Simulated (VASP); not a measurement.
Method: PBE GGA, VASP's PBE PAW potentials (set 64) (plane waves; VASP).

VASP ran on this input.

### POSCAR
```
Al32O48
1
    4.8050300000     2.7741860000     8.7441660000
   -4.8050300000     2.7741860000     8.7441660000
    0.0000000000    -5.5483700000     8.7441660000
Al O
32 48
Direct
  0.0739047750   0.0739047750   0.0739047750
  0.4260952250   0.4260952250   0.4260952250
  0.1760952250   0.1760952250   0.1760952250
  0.3239047750   0.3239047750   0.3239047750
  0.0739047750   0.0739047750   0.5739047750
  0.4260952250   0.4260952250   0.9260952250
  0.1760952250   0.1760952250   0.6760952250
  0.3239047750   0.3239047750   0.8239047750
  0.0739047750   0.5739047750   0.0739047750
  0.4260952250   0.9260952250   0.4260952250
  0.1760952250   0.6760952250   0.1760952250
  0.3239047750   0.8239047750   0.3239047750
  0.0739047750   0.5739047750   0.5739047750
  0.4260952250   0.9260952250   0.9260952250
  0.1760952250   0.6760952250   0.6760952250
  0.3239047750   0.8239047750   0.8239047750
  0.5739047750   0.0739047750   0.0739047750
  0.9260952250   0.4260952250   0.4260952250
  0.6760952250   0.1760952250   0.1760952250
  0.8239047750   0.3239047750   0.3239047750
  0.5739047750   0.0739047750   0.5739047750
  0.9260952250   0.4260952250   0.9260952250
  0.6760952250   0.1760952250   0.6760952250
  0.8239047750   0.3239047750   0.8239047750
  0.5739047750   0.5739047750   0.0739047750
  0.9260952250   0.9260952250   0.4260952250
  0.6760952250   0.6760952250   0.1760952250
  0.8239047750   0.8239047750   0.3239047750
  0.5739047750   0.5739047750   0.5739047750
  0.9260952250   0.9260952250   0.9260952250
  0.6760952250   0.6760952250   0.6760952250
  0.8239047750   0.8239047750   0.8239047750
  0.4716404240   0.2783595760   0.1250000000
  0.0283595760   0.2216404240   0.3750000000
  0.1250000000   0.4716404240   0.2783595760
  0.3750000000   0.0283595760   0.2216404240
  0.2783595760   0.1250000000   0.4716404240
  0.2216404240   0.3750000000   0.0283595760
  0.4716404240   0.2783595760   0.6250000000
  0.0283595760   0.2216404240   0.8750000000
  0.1250000000   0.4716404240   0.7783595760
  0.3750000000   0.0283595760   0.7216404240
  0.2783595760   0.1250000000   0.9716404240
  0.2216404240   0.3750000000   0.5283595760
  0.4716404240   0.7783595760   0.1250000000
  0.0283595760   0.7216404240   0.3750000000
  0.1250000000   0.9716404240   0.2783595760
  0.3750000000   0.5283595760   0.2216404240
  0.2783595760   0.6250000000   0.4716404240
  0.2216404240   0.8750000000   0.0283595760
  0.4716404240   0.7783595760   0.6250000000
  0.0283595760   0.7216404240   0.8750000000
  0.1250000000   0.9716404240   0.7783595760
  0.3750000000   0.5283595760   0.7216404240
  0.2783595760   0.6250000000   0.9716404240
  0.2216404240   0.8750000000   0.5283595760
  0.9716404240   0.2783595760   0.1250000000
  0.5283595760   0.2216404240   0.3750000000
  0.6250000000   0.4716404240   0.2783595760
  0.8750000000   0.0283595760   0.2216404240
  0.7783595760   0.1250000000   0.4716404240
  0.7216404240   0.3750000000   0.0283595760
  0.9716404240   0.2783595760   0.6250000000
  0.5283595760   0.2216404240   0.8750000000
  0.6250000000   0.4716404240   0.7783595760
  0.8750000000   0.0283595760   0.7216404240
  0.7783595760   0.1250000000   0.9716404240
  0.7216404240   0.3750000000   0.5283595760
  0.9716404240   0.7783595760   0.1250000000
  0.5283595760   0.7216404240   0.3750000000
  0.6250000000   0.9716404240   0.2783595760
  0.8750000000   0.5283595760   0.2216404240
  0.7783595760   0.6250000000   0.4716404240
  0.7216404240   0.8750000000   0.0283595760
  0.9716404240   0.7783595760   0.6250000000
  0.5283595760   0.7216404240   0.8750000000
  0.6250000000   0.9716404240   0.7783595760
  0.8750000000   0.5283595760   0.7216404240
  0.7783595760   0.6250000000   0.9716404240
  0.7216404240   0.8750000000   0.5283595760
```

### INCAR
```
ALGO = Fast
EDIFF = 1E-6
ENCUT = 400
GGA = PE
ISMEAR = 0
LASPH = T
LCHARG = F
LORBIT = 11
LREAL = Auto
LVHAR = T
LWAVE = T
NELM = 100
NELMIN = 4
PREC = Normal
SIGMA = 0.05
SYMPREC = 1E-4
SYSTEM = Al32O48
```

KPOINTS:
```
Automatic mesh
0
G
  1 1 1
```

POTCAR, in this order: Al O (PBE.64 set). Program: vasp_gam. Read from the step before: WAVECAR.

The resulting files:

OSZICAR:
```
       N       E                     dE             d eps       ncg     rms          rms(c)
DAV:   1    -0.599201379081E+03   -0.59920E+03   -0.63026E-06   531   0.483E-03    0.177E-03
RMM:   2    -0.599201379048E+03    0.32291E-07   -0.41664E-07   302   0.142E-03    0.121E-03
RMM:   3    -0.599201379035E+03    0.13515E-07   -0.46292E-08   248   0.574E-04    0.456E-04
RMM:   4    -0.599201379045E+03   -0.97207E-08   -0.27732E-08   208   0.432E-04
   1 F= -.59920138E+03 E0= -.59920138E+03  d E =-.458768E-13
```

**OUTCAR**
```
------------------------ aborting loop because EDIFF is reached ----------------------------------------
  FORCE on cell =-STRESS in cart. coord.  units (eV):
  Direction    XX          YY          ZZ          XY          YZ          ZX
  --------------------------------------------------------------------------------------
  Total      -26.1817240    -26.1817234    -28.2301031      0.0000000     -0.0000022      0.0000000
  in kB      -59.9801577    -59.9801564    -64.6728244      0.0000000     -0.0000049      0.0000000
  external PRESSURE =     -61.5443795 kB  Pullay stress =       0.0000000 kB
  volume of cell :      699.36
      direct lattice vectors                 reciprocal lattice vectors
     4.805030000  2.774186000  8.744166000     0.104057623  0.060077697  0.038120650
    -4.805030000  2.774186000  8.744166000    -0.104057623  0.060077697  0.038120650
     0.000000000 -5.548370000  8.744166000     0.000000000 -0.120155395  0.038120664
 POSITION                                       TOTAL-FORCE (eV/Angst)
 -----------------------------------------------------------------------------------
      0.00000      0.00000      1.93871        -0.000000      0.000000      0.002164
      0.00000      0.00000     11.17754        -0.000000     -0.000000     -0.002164
      0.00000      0.00000      4.61942        -0.000000     -0.000000     -0.002164
      0.00000      0.00000      8.49683        -0.000000      0.000000      0.002164
      0.00000     -2.77418      6.31079        -0.000000      0.000000      0.002164
      0.00000     -2.77418     15.54963        -0.000000     -0.000000     -0.002164
      0.00000     -2.77418      8.99150        -0.000000     -0.000000     -0.002164
      0.00000     -2.77418     12.86891        -0.000000      0.000000      0.002164
     -2.40252      1.38709      6.31079        -0.000000      0.000000      0.002164
     -2.40251      1.38709     15.54963        -0.000000     -0.000000     -0.002164
     -2.40252      1.38709      8.99150        -0.000000     -0.000000     -0.002164
     -2.40252      1.38709     12.86891        -0.000000      0.000000      0.002164
     -2.40252     -1.38709     10.68287        -0.000000      0.000000      0.002164
     -2.40251     -1.38709     19.92171        -0.000000     -0.000000     -0.002164
     -2.40252     -1.38709     13.36358        -0.000000     -0.000000     -0.002164
     -2.40252     -1.38709     17.24100        -0.000000      0.000000      0.002164
      2.40252      1.38709      6.31079        -0.000000      0.000000      0.002164
      2.40251      1.38709     15.54963        -0.000000     -0.000000     -0.002164
      2.40252      1.38709      8.99150        -0.000000     -0.000000     -0.002164
      2.40252      1.38709     12.86891        -0.000000      0.000000      0.002164
      2.40252     -1.38709     10.68287        -0.000000      0.000000      0.002164
      2.40251     -1.38709     19.92171        -0.000000     -0.000000     -0.002164
      2.40252     -1.38709     13.36358        -0.000000     -0.000000     -0.002164
      2.40252     -1.38709     17.24100        -0.000000      0.000000      0.002164
      0.00000      2.77419     10.68287        -0.000000      0.000000      0.002164
      0.00000      2.77419     19.92171        -0.000000     -0.000000     -0.002164
      0.00000      2.77419     13.36358        -0.000000     -0.000000     -0.002164
      0.00000      2.77419     17.24100        -0.000000      0.000000      0.002164
      0.00000      0.00000     15.05496        -0.000000      0.000000      0.002164
      0.00000      0.00000     24.29379        -0.000000     -0.000000     -0.002164
      0.00000      0.00000     17.73567        -0.000000     -0.000000     -0.002164
      0.00000      0.00000     21.61308        -0.000000      0.000000      0.002164
      0.92872      1.38709      7.65115         0.005733      0.000000      0.000000
     -0.92872     -1.38709      5.46510        -0.005733      0.000000      0.000000
     -1.66562      0.11075      7.65115        -0.002867      0.004965      0.000000
      1.66562     -0.11075      5.46510         0.002867     -0.004965      0.000000
      0.73690     -1.49784      7.65115        -0.002867     -0.004965      0.000000
     -0.73690      1.49784      5.46510         0.002867      0.004965      0.000000
      0.92872     -1.38709     12.02323         0.005733     -0.000000      0.000000
     -0.92872     -4.16128      9.83719        -0.005733     -0.000000      0.000000
     -1.66562     -2.66344     12.02323        -0.002867      0.004965      0.000000
      1.66562     -2.88493      9.83719         0.002867     -0.004965      0.000000
      0.73690     -4.27203     12.02323        -0.002867     -0.004965      0.000000
     -0.73690     -1.27634      9.83719         0.002867      0.004965      0.000000
     -1.47379      2.77419     12.02323         0.005733     -0.000000      0.000000
     -3.33124      0.00000      9.83719        -0.005733      0.000000      0.000000
     -4.06813      1.49784     12.02323        -0.002867      0.004965      0.000000
     -0.73690      1.27634      9.83719         0.002867     -0.004965      0.000000
     -1.66562     -0.11075     12.02323        -0.002867     -0.004965      0.000000
     -3.13941      2.88494      9.83719         0.002867      0.004965      0.000000
     -1.47379      0.00000     16.39531         0.005733     -0.000000      0.000000
     -3.33124     -2.77418     14.20927        -0.005733      0.000000      0.000000
     -4.06813     -1.27634     16.39531        -0.002867      0.004965      0.000000
     -0.73690     -1.49784     14.20927         0.002867     -0.004965      0.000000
     -1.66562     -2.88493     16.39531        -0.002867     -0.004965      0.000000
     -3.13941      0.11075     14.20927         0.002867      0.004965      0.000000
      3.33124      2.77419     12.02323         0.005733      0.000000      0.000000
      1.47379      0.00000      9.83719        -0.005733      0.000000      0.000000
      0.73690      1.49784     12.02323        -0.002867      0.004965      0.000000
      4.06813      1.27634      9.83719         0.002867     -0.004965      0.000000
      3.13941     -0.11075     12.02323        -0.002867     -0.004965      0.000000
      1.66562      2.88494      9.83719         0.002867      0.004965      0.000000
      3.33124      0.00000     16.39531         0.005733     -0.000000      0.000000
      1.47379     -2.77418     14.20927        -0.005733      0.000000      0.000000
      0.73690     -1.27634     16.39531        -0.002867      0.004965      0.000000
      4.06813     -1.49784     14.20927         0.002867     -0.004965      0.000000
      3.13941     -2.88493     16.39531        -0.002867     -0.004965      0.000000
      1.66562      0.11075     14.20927         0.002867      0.004965      0.000000
      0.92872      4.16128     16.39531         0.005733     -0.000000      0.000000
     -0.92872      1.38709     14.20927        -0.005733      0.000000      0.000000
     -1.66562      2.88494     16.39531        -0.002867      0.004965      0.000000
      1.66562      2.66344     14.20927         0.002867     -0.004965      0.000000
      0.73690      1.27634     16.39531        -0.002867     -0.004965      0.000000
     -0.73690      4.27203     14.20927         0.002867      0.004965      0.000000
      0.92872      1.38709     20.76739         0.005733     -0.000000      0.000000
     -0.92872     -1.38709     18.58135        -0.005733      0.000000      0.000000
     -1.66562      0.11075     20.76739        -0.002867      0.004965      0.000000
      1.66562     -0.11075     18.58135         0.002867     -0.004965      0.000000
      0.73690     -1.49784     20.76739        -0.002867     -0.004965      0.000000
     -0.73690      1.49784     18.58135         0.002867      0.004965      0.000000
 -----------------------------------------------------------------------------------
    total drift:                                0.000000     -0.000000      0.000000
  FREE ENERGIE OF THE ION-ELECTRON SYSTEM (eV)
  ---------------------------------------------------
  free  energy   TOTEN  =      -599.2013790447 eV

  energy  without entropy=     -599.2013790447  energy(sigma->0) =     -599.20137904

 total charge

# of ion       s       p       d       tot
------------------------------------------
    1        0.306   0.386   0.000   0.692
    2        0.306   0.386   0.000   0.692
    3        0.306   0.386   0.000   0.692
    4        0.306   0.386   0.000   0.692
...
```
(Selected blocks of OUTCAR.)

At this cut-off the stress carries a Pulay error, which pulls relaxed volumes low. The supercell is sampled at Γ alone, which is coarse: total energies, pressure and levels can be off, energies of defects by several tenths of an eV.

The cell is a 2×2×2 supercell of the primitive cell of corundum (α-Al2O3, R-3c), the stable phase of alumina.
